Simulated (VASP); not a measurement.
VASP runs on KCd4As3 (space group R-3m) share one base input (PBEsol GGA, plane waves, VASP's PBE PAW potentials (set 64)) and change the settings named in each case.

### POSCAR
```
KCd4As3
1
    2.2357000000     1.2907820000    11.9700000000
   -2.2357000000     1.2907820000    11.9700000000
    0.0000000000    -2.5815640000    11.9700000000
Cd As K
4 3 1
Direct
  0.0891830000   0.0891830000   0.0891830000
  0.9108170000   0.9108170000   0.9108170000
  0.3014100000   0.3014100000   0.3014100000
  0.6985900000   0.6985900000   0.6985900000
  0.2277500000   0.2277500000   0.2277500000
  0.7722500000   0.7722500000   0.7722500000
  0.0000000000   0.0000000000   0.0000000000
  0.5000000000   0.5000000000   0.5000000000
```

KPOINTS:
```
Automatic mesh
0
Gamma
3 3 3
0 0 0
```

### INCAR
```
SYSTEM = KCd4As3
PREC = Accurate; ENCUT = 300; LREAL = .False.
LASPH = .True.
EDIFF = 1E-6; NELM = 100; ALGO = Normal
LMAXMIX = 4
ISMEAR = 0; SIGMA = 0.1
GGA = PS
ISIF = 2
LWAVE = .False.; LCHARG = .False.
```

POTCAR, in this order: Cd As K_sv (PBE.64 set). Program: vasp_std.

```csv
change,E(σ→0) (eV/atom),pressure (GPa),largest force (eV/Å),−TS (eV)
base run,-2.7729,0.26,0.258,-0.0118
"GGA removed, POTCAR Cd As K_sv (LDA.64 set)",-3.0353,-1.68,0.235,-0.0127
"GGA_COMPAT = .FALSE., LNONCOLLINEAR = .TRUE., LSORBIT = .TRUE., MAGMOM = 0.0 0.0 0.0 0.0 0.0 0.0 0.0 0.0 0.0 0.0 0.0 0.0 0.0 0.0 0.0 0.0 0.0 0.0 0.0 0.0 0.0 0.0 0.0 0.0, program vasp_ncl",-2.7942,?,?,?
KPOINTS 4×4×4 Γ-centred mesh,-2.8383,-0.04,0.163,-0.0060
```

What belongs in the gaps?

- GGA_COMPAT = .FALSE., LNONCOLLINEAR = .TRUE., LSORBIT = .TRUE., MAGMOM = 0.0 0.0 0.0 0.0 0.0 0.0 0.0 0.0 0.0 0.0 0.0 0.0 0.0 0.0 0.0 0.0 0.0 0.0 0.0 0.0 0.0 0.0 0.0 0.0, program vasp_ncl, pressure (GPa): 0.22
- GGA_COMPAT = .FALSE., LNONCOLLINEAR = .TRUE., LSORBIT = .TRUE., MAGMOM = 0.0 0.0 0.0 0.0 0.0 0.0 0.0 0.0 0.0 0.0 0.0 0.0 0.0 0.0 0.0 0.0 0.0 0.0 0.0 0.0 0.0 0.0 0.0 0.0, program vasp_ncl, largest force (eV/Å): 0.257
- GGA_COMPAT = .FALSE., LNONCOLLINEAR = .TRUE., LSORBIT = .TRUE., MAGMOM = 0.0 0.0 0.0 0.0 0.0 0.0 0.0 0.0 0.0 0.0 0.0 0.0 0.0 0.0 0.0 0.0 0.0 0.0 0.0 0.0 0.0 0.0 0.0 0.0, program vasp_ncl, −TS (eV): -0.0074

Energies of different potentials or functionals have different zeros.  At 300 eV the pressure can carry a Pulay error. The 3×3×3 mesh is not converged: going to 4×4×4 moves every column by more than spin-orbit coupling does, so the small spin-orbit changes, that of −TS above all, hold for this mesh only.

Left out are runs that ran out of time, are held back, or changed the cell or the kind of run, fixed moments of cells without a moment, rows past the twelfth, gaps on odd meshes, pressures of charged cells and columns that move by less than the noise.

The structure comes from a measured KCd4As3 entry of the Crystallography Open Database, whose conditions weren't checked. The cell was not relaxed at this level, forces remain on its atoms.
